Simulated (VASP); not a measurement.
**AlB$_{2}$ (AlB2 type): computed properties**

Computed with PBE GGA, VASP's PBE PAW potentials (set 64) (plane waves; VASP).

| Property | Value |
|---|---|
| space group | P6/mmm (191) |
| cell | a = b = 3.006 Å, c = 3.292 Å, α = β = 90.00°, γ = 120.00° |
| volume per atom | 8.59 Å^3/atom |
| band gap (over mesh and band path) | none (metal, semimetal or under 0.01 eV) |
| Hill bulk modulus | 185 GPa |
| Hill shear modulus | 110 GPa |
| Poisson's ratio | 0.252 |
| density | 3.13 g/cm³ |
| optical Γ-point spectrum | 285 (×2), 410, 484, 926 (×2) cm⁻¹ |
| C11 | 576 GPa |
| C12 | 103 GPa |
| C13 | -16.5 GPa |
| C33 | 417 GPa |
| C44 | 28.7 GPa |
| C66 | 236 GPa |

```xyz
3
Lattice="1.5032 -2.6036 0.0000 1.5032 2.6036 0.0000 0.0000 0.0000 3.2922" Properties=species:S:1:pos:R:3 pbc="T T T"
Al     3.0063     0.0000     3.2922
B      1.5032     0.8679     1.6461
B      1.5032    -0.8679     1.6461
```

Finite-difference elastic constants of metals are sensitive to mesh and smearing; shear constants can be off by tens of GPa.

The compound is AlB2 in the AlB2 type structure. It was relaxed first. Symmetry was kept, so distortions that lower it aren't found. The electron count is odd and the run is not spin-polarised, which forces a metal.
